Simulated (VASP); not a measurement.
Method: PBE GGA, VASP's PBE PAW potentials (set 64) (plane waves; VASP).

VASP input:

**INCAR**
```
! general
SYSTEM =InN
PREC   =Accurate
ENCUT  =400   ! plane-wave cut-off (eV)
LREAL  =F   ! projection in real space or not
LASPH  =T

! electronic loop
EDIFF  =1E-6   ! SCF stop (eV)
NELM   =100
ALGO   =Normal   ! blocked Davidson
LMAXMIX=4   ! l cut-off of mixed one-centre charges

! smearing
ISMEAR =0
SIGMA  =0.05

! functional
GGA    =PE   ! PBE

! ions
ISIF   =2

! output
LWAVE  =F
LCHARG =F
```

**POSCAR**
```
InN
3.5881880
  0.0000000000   0.7071067625   0.7071067625
  0.7071067625   0.0000000000   0.7071067625
  0.7071067625   0.7071067625   0.0000000000
In N
1 1
direct
  0.0000000000   0.0000000000   0.0000000000
  0.2500000000   0.2500000000   0.2500000000
```

**KPOINTS**
```
Automatic
0
G
22 22 22
0 0 0
```

POTCAR, in this order: In_d N (PBE.64 set). Program: vasp_std.

At this cut-off the stress carries a Pulay error, which pulls relaxed volumes low. Gaps are read on the run's mesh, which can miss a band edge. Unless said otherwise, spin-orbit coupling is left out, though it shifts the bands of the heavy elements here.

Question: Estimate the energy per atom (σ→0), pressure, band gap (on the k-mesh).

Answer: 
- energy per atom (σ→0): -5.344 eV/atom
- band gap (on the k-mesh): none (metal, semimetal or under 0.01 eV)
- pressure: -3.76 GPa

**OSZICAR**
```
...
DAV:   7    -0.107030237081E+02    0.41506E-01   -0.56612E-01  8963   0.958E+00    0.218E+00
DAV:   8    -0.106909567093E+02    0.12067E-01   -0.98765E-02  9958   0.302E+00    0.553E-01
DAV:   9    -0.106875494304E+02    0.34073E-02   -0.87290E-03 13067   0.179E+00    0.226E-01
DAV:  10    -0.106880488394E+02   -0.49941E-03   -0.16174E-03  9108   0.359E-01    0.814E-02
DAV:  11    -0.106880943464E+02   -0.45507E-04   -0.64860E-05 10885   0.737E-02    0.196E-02
DAV:  12    -0.106880945114E+02   -0.16497E-06   -0.27176E-05 10089   0.550E-02    0.128E-02
DAV:  13    -0.106880935496E+02    0.96183E-06   -0.37858E-06 10255   0.343E-02
   1 F= -.10688094E+02 E0= -.10688086E+02  d E =-.152484E-04
```

The structure comes from a computed database's InN entry; how it stands against other phases isn't given here. The cell was not relaxed at this level. The run is one of a series of settings (KPOINTS 22×22×22 Γ-centred mesh against the base run), some of them coarse on purpose.
